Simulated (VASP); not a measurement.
Given:

```
CELL_PARAMETERS angstrom
      2.04101    -3.53513     0.00000
      2.04101     3.53513     0.00000
      0.00000     0.00000     6.63116
ATOMIC_POSITIONS crystal
  Cd 0.66667 0.33333 0.50002
  Cd 0.33333 0.66667 0.00002
  S  0.66667 0.33333 0.87698
  S  0.33333 0.66667 0.37698
```

Calculation: LDA (Ceperley-Alder, Perdew-Zunger), VASP's LDA PAW potentials (set 64) (plane waves; VASP). Numerical set-up: 480 eV cut-off, 12×12×6 Γ-centred mesh, Gaussian smearing of 0.050 eV, potentials Cd S.

Each row applies one change to this cell, which was relaxed at other settings and keeps the small stress of the first row; at a fixed cut-off the stress holds a Pulay part, so it need not integrate to ΔE exactly. Stress is in GPa, positive when the cell is compressed; gaps are those on the k-mesh, and 0.00 means metallic.

```tsv
change	ΔE (meV/atom)	σxx	σyy	σzz	largest shear component, with its sign (GPa)	gap (eV)
none	0.0	0.24	0.24	0.37	0.00	1.06
atom 4 (S) moved by 0.020 Å along z	0.4	0.42	0.42	0.13	0.00	1.06
atom 4 (S) moved by -0.020 Å along z	0.4	0.10	0.10	0.68	0.00	1.05
atom 4 (S) moved by 0.040 Å along z	1.6	0.56	0.56	-0.13	0.00	1.06
atom 4 (S) moved by -0.040 Å along z	1.7	-0.03	-0.03	1.03	0.00	1.05
atom 4 (S) moved by 0.070 Å along z	4.7	0.80	0.80	-0.44	0.00	1.06
atom 4 (S) moved by -0.070 Å along z	5.3	-0.28	-0.28	1.56	0.00	1.04
atom 4 (S) moved by 0.100 Å along z	9.3	1.05	1.05	-0.70	0.00	1.06
atom 4 (S) moved by -0.100 Å along z	11.3	-0.42	-0.42	2.28	0.00	1.04
atom 4 (S) moved by 0.140 Å along z	17.4	1.37	1.37	-0.97	0.00	1.07
atom 4 (S) moved by -0.140 Å along z	23.3	-0.67	-0.67	3.33	0.00	1.02
atom 4 (S) moved by 0.180 Å along z	27.5	1.71	1.71	-1.16	0.00	1.06
atom 4 (S) moved by -0.180 Å along z	40.5	-0.89	-0.89	4.58	0.00	1.01
```

Failed runs are left out, and for metals the shear rows, which the mesh's noise covers.

The compound is CdS in the wurtzite structure.
